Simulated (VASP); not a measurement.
Input:

```
CELL_PARAMETERS angstrom
      3.71378     0.00000     0.00000
      0.00000     3.71378     0.00000
      0.00000     0.00000     3.71378
ATOMIC_POSITIONS crystal
  Cu 0.00000 0.50000 0.50000
  Cu 0.50000 0.00000 0.50000
  Cu 0.50000 0.50000 0.00000
  Au 0.00000 0.00000 0.00000
```

Computed with PBEsol GGA, VASP's PBE PAW potentials (set 64) (plane waves; VASP). Run with 480 eV cut-off, 8×8×8 Γ-centred mesh, first-order Methfessel-Paxton smearing of 0.10 eV, potentials Cu Au.

Stress in GPa, positive for a compressed cell; the cube axes lie along x, y and z, and the ions stay on their sites.

| strain | σxx | σyy | σzz |
|---|---|---|---|
| none | 0.44 | 0.44 | 0.44 |
| εxx = +1.5 %, εyy = +1.5 %, εzz = +1.5 % | -6.35 | -6.35 | -6.35 |
| εxx = -2.0 % | 4.36 | 3.61 | 3.61 |
| εxx = -1.5 %, εzz = -1.5 % | 5.92 | 5.63 | 5.92 |

Fit C11 and C12 to these rows, and predict the stress for εxx = +4.0 %, εyy = +4.0 %, εzz = +4.0 %.

Least squares on Δσ_i = −C11 ε_i − C12 (ε_j + ε_k) over all components shown gives C11 = 182 GPa and C12 = 151 GPa, and so σxx, σyy, σzz = -18.88, -18.88, -18.88 GPa. The run gave -14.39, -14.39, -14.39 GPa; the difference holds the non-linear terms and numerical noise. The single C11 and C12 are rough: the uniaxial and biaxial rows disagree on C11 − C12, which is small and sensitive to the k-mesh and smearing, and no denser mesh is shown here. The equal strain asked for depends only on C11 + 2 C12.

Left out are shears, moved atoms, failed runs and, from the fit, strains over 2.5 %.

The compound is Cu3Au in the L1_2 structure.
